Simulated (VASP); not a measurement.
Here is a VASP 6.6.1 calculation.

The input INCAR:

```
PREC = Accurate ; ENCUT = 520
EDIFF = 1E-7 ; ISMEAR = -1
SIGMA = 0.05 ; LREAL = F
LASPH = T ; NELM = 80
ALGO = Fast ; ISIF = 2
LWAVE = F ; LCHARG = T
GGA = RE ; LELF = T
LVHAR = T ; NBANDS = 30
```

The input KPOINTS:

```
Automatic mesh
0
Gamma
  4 3 2
```

File POSCAR:

```
Sb5P3
1.0
    0.0000000000      3.4326180000      0.0000000000
    0.0000000000      0.0000000000      5.7802740000
    8.4544530000      1.7163090000     -2.8901370000
Sb P
5 3
Direct
    0.1017658540      0.9752360022      0.7938067667
    0.9056577709      0.1845022829      0.2046798297
    0.4974004106      0.5435954395      0.0063102841
    0.7693838265      0.9389432226      0.4476532071
    0.2306706462      0.4865386668      0.5495856444
    0.6733112261      0.7634554341      0.6465460273
    0.3222576683      0.1028261786      0.3447080491
   -0.0147477237      0.2733872473      0.0007436318
```

Potentials or basis: VASP PAW PBE potentials, release 64 (Sb, P).

Run with:

```bash
$ cat potpaw_PBE.64/Sb/POTCAR potpaw_PBE.64/P/POTCAR > POTCAR
$ mpirun -np 1 vasp_std > vasp.out
```

Q: What does it give for the pressure?

A: 56.7 GPa.

Q: Estimate the band gap on the k mesh.

A: None (metal or under the smearing width).

Q: Predict the largest force.

A: 5.814 eV/Å.

Stress tensor (GPa, compression positive):
```
61.75  0.28 -2.35
 0.28 57.97 -2.10
-2.35 -2.10 50.29
```

Caveat: the k mesh is coarse (spacing up to 0.47 Å⁻¹), so the values aren't converged; the pressure on the cell as given is tens of GPa; the PAW data sets were made with another functional, which shifts forces and pressure a little. The run has no spin-orbit coupling, so splittings on Sb are missing.

Time and hardware: the revPBE single point behind this (8 atoms in its input) needed 64 s on one MPI rank of Intel Xeon 6975P-C (Granite Rapids). The host was shared with other jobs.
